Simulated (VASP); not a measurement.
VASP runs on As (atoms displaced from the space group 166 structure) share one base input (PBE GGA, plane waves, VASP's PBE PAW potentials (set 64)) and change the settings named in each case.

KPOINTS:
```
Automatic mesh
0
Gamma
5 5 5
0 0 0
```

### POSCAR
```
As
1
    3.6803640000    -1.8800000000     0.0000000000
    3.6803640000     1.8800000000     0.0000000000
    2.7200240000     0.0000000000     3.1114220000
As
2
Direct
  0.2144820000   0.2286300000   0.2326630000
  0.7855180000   0.7713700000   0.7673370000
```

### INCAR
```
ALGO  =  Normal
EDIFF  =  1E-6
ENCUT  =  300
GGA  =  PE
ISIF  =  2
ISMEAR  =  0
LASPH  =  .TRUE.
LCHARG  =  .FALSE.
LMAXMIX  =  4
LREAL  =  .FALSE.
LWAVE  =  .FALSE.
NELM  =  100
PREC  =  Accurate
SIGMA  =  0.2
SYSTEM  =  As
```

POTCAR, in this order: As (PBE.64 set). Program: vasp_std.

```tsv
change	E(σ→0) (eV/atom)	pressure (GPa)	largest force (eV/Å)	−TS (eV)
base run	-4.6744	4.31	0.613	-0.0100
GGA removed, POTCAR As (LDA.64 set)	-5.3995	(withheld)	(withheld)	(withheld)
GGA_COMPAT = .FALSE., LNONCOLLINEAR = .TRUE., LSORBIT = .TRUE., MAGMOM = 0.0 0.0 0.0 0.0 0.0 0.0, program vasp_ncl	-4.6870	(withheld)	(withheld)	-0.0100
KPOINTS 7×7×7 Γ-centred mesh	-4.6569	4.54	0.762	-0.0044
```

Task: What belongs in the gaps?

Result: 
- GGA_COMPAT = .FALSE., LNONCOLLINEAR = .TRUE., LSORBIT = .TRUE., MAGMOM = 0.0 0.0 0.0 0.0 0.0 0.0, program vasp_ncl, pressure (GPa): 4.34
- GGA_COMPAT = .FALSE., LNONCOLLINEAR = .TRUE., LSORBIT = .TRUE., MAGMOM = 0.0 0.0 0.0 0.0 0.0 0.0, program vasp_ncl, largest force (eV/Å): 0.615
- GGA removed, POTCAR As (LDA.64 set), pressure (GPa): -0.68
- GGA removed, POTCAR As (LDA.64 set), largest force (eV/Å): 0.471
- GGA removed, POTCAR As (LDA.64 set), −TS (eV): -0.0099

Energies of different potentials or functionals have different zeros. The 5×5×5 mesh is not converged for this semimetal: going to 7×7×7 moves the largest force from 0.613 to 0.762 eV/Å, about as much as the change to LDA does. The values in the gaps hold for the 5×5×5 mesh only.

Left out are runs that ran out of time, are held back, or changed the cell or the kind of run, fixed moments of cells without a moment, rows past the twelfth, gaps on odd meshes, pressures of charged cells and columns that move by less than the noise.

The structure is a typed As crystal. The cell was not relaxed at this level, its atoms were moved at random.
